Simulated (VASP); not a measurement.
Level of theory: optB88-vdW, VASP's PBE PAW potentials (set 64) (plane waves; VASP).

The input files of a VASP run:

### POSCAR
```
HfS2
1.0
  1.8196922624  -3.1517992354   0.0000000000
  1.8196922624   3.1517992354   0.0000000000
  0.0000000000   0.0000000000   5.8584062726
Hf S
1 2
Direct
  0.0000000000   0.0000000000   0.0000000000
  0.3333330000   0.6666670000   0.2474718686
  0.6666670000   0.3333330000   0.7525281314
```

### INCAR
```
# general
SYSTEM  =HfS2
PREC    =Accurate
ENCUT   =520   # plane-wave cut-off (eV)
LREAL   =.FALSE.   # projection in real space or not
LASPH   =.TRUE.

# electronic loop
EDIFF   =1E-6   # SCF stop (eV)
NELM    =100   # most electronic steps
ALGO    =Normal
LMAXMIX =6   # l cut-off of mixed one-centre charges

# smearing
ISMEAR  =0
SIGMA   =0.05   # width (eV)

# functional
GGA     =BO
LUSE_VDW=.TRUE.
AGGAC   =0.0
PARAM1  =0.1833333333
PARAM2  =0.22

# ions
IBRION  =2
NSW     =60   # most ionic steps
ISIF    =3
EDIFFG  =-0.02

# output
LWAVE   =.FALSE.
LCHARG  =.FALSE.
```

File KPOINTS:
```
kpoints
0
G
6 6 4
```

POTCAR, in this order: Hf_pv S (PBE.64 set). Program: vasp_std.

The run wrote:

### OSZICAR
```
       N       E                     dE             d eps       ncg     rms          rms(c)
DAV:   1     0.103128777663E+03    0.10313E+03   -0.11225E+04   728   0.131E+03
DAV:   2    -0.132992659294E+02   -0.11643E+03   -0.11414E+03   923   0.261E+02
DAV:   3    -0.193248173488E+02   -0.60256E+01   -0.60168E+01   993   0.533E+01
DAV:   4    -0.193970725571E+02   -0.72255E-01   -0.72224E-01   944   0.683E+00
DAV:   5    -0.193987178223E+02   -0.16453E-02   -0.16451E-02  1008   0.942E-01    0.478E+01
DAV:   6    -0.175120046648E+02    0.18867E+01   -0.68208E+00   860   0.127E+01    0.367E+01
DAV:   7    -0.174638174604E+02    0.48187E-01   -0.14719E+00   937   0.774E+00    0.478E+00
DAV:   8    -0.174329995493E+02    0.30818E-01   -0.16748E-01   874   0.269E+00    0.155E+00
DAV:   9    -0.174286974174E+02    0.43021E-02   -0.28267E-02   951   0.105E+00    0.580E-01
DAV:  10    -0.174287955920E+02   -0.98175E-04   -0.29014E-03   958   0.326E-01    0.281E-01
DAV:  11    -0.174288641088E+02   -0.68517E-04   -0.38496E-04  1044   0.131E-01    0.335E-01
DAV:  12    -0.174288330367E+02    0.31072E-04   -0.12208E-04   944   0.594E-02    0.466E-02
DAV:  13    -0.174288337505E+02   -0.71384E-06   -0.47235E-06   930   0.169E-02
   1 F= -.17428834E+02 E0= -.17428834E+02  d E =-.174288E+02
       N       E                     dE             d eps       ncg     rms          rms(c)
DAV:   1    -0.174289113504E+02   -0.78314E-04   -0.48890E-03   832   0.495E-01    0.181E-01
DAV:   2    -0.174288638775E+02    0.47473E-04   -0.28064E-04   902   0.120E-01    0.646E-02
DAV:   3    -0.174288432388E+02    0.20639E-04   -0.36125E-05   937   0.416E-02    0.364E-02
DAV:   4    -0.174288421204E+02    0.11184E-05   -0.54043E-06  1000   0.168E-02    0.262E-02
DAV:   5    -0.174288429626E+02   -0.84220E-06   -0.52571E-07   612   0.521E-03
   2 F= -.17428843E+02 E0= -.17428843E+02  d E =-.921212E-05
```

OUTCAR:
```
------------------------ aborting loop because EDIFF is reached ----------------------------------------
  FORCE on cell =-STRESS in cart. coord.  units (eV):
  Direction    XX          YY          ZZ          XY          YZ          ZX
  --------------------------------------------------------------------------------------
  Total        0.0452478      0.0452478      0.0490461      0.0000000     -0.0000000      0.0000000
  in kB        1.0799565      1.0799564      1.1706131      0.0000000     -0.0000000      0.0000000
  external PRESSURE =       1.1101753 kB  Pullay stress =       0.0000000 kB
  volume of cell :       67.13
      direct lattice vectors                 reciprocal lattice vectors
     1.819156719 -3.150871647 -0.000000000     0.274852625 -0.158686248  0.000000000
     1.819156719  3.150871647  0.000000000     0.274852625  0.158686248  0.000000000
     0.000000000  0.000000000  5.855591240     0.000000000 -0.000000000  0.170776948
  FREE ENERGIE OF THE ION-ELECTRON SYSTEM (eV)
  ---------------------------------------------------
  free  energy   TOTEN  =       -17.4288429626 eV

  energy  without entropy=      -17.4288429626  energy(sigma->0) =      -17.42884296

 reached required accuracy - stopping structural energy minimisation
```
(Selected blocks of OUTCAR.)

File CONTCAR:
```
HfS2
   1.00000000000000
     1.8191567187238460   -3.1508716467350126   -0.0000000000000000
     1.8191567187238460    3.1508716467350126    0.0000000000000000
     0.0000000000000000    0.0000000000000000    5.8555912402631209
  Hf              S
     1     2
Direct
     0.0000000000000000    0.0000000000000000    0.0000000000000000
     0.3333330000000032    0.6666669999999968    0.2472756411096904
     0.6666669999999968    0.3333330000000032    0.7527243588903096
```

The compound is HfS2 in the 1T layered structure. This run relaxes it. Symmetry was kept, so distortions that lower it aren't found. The start is the result of an earlier pass.
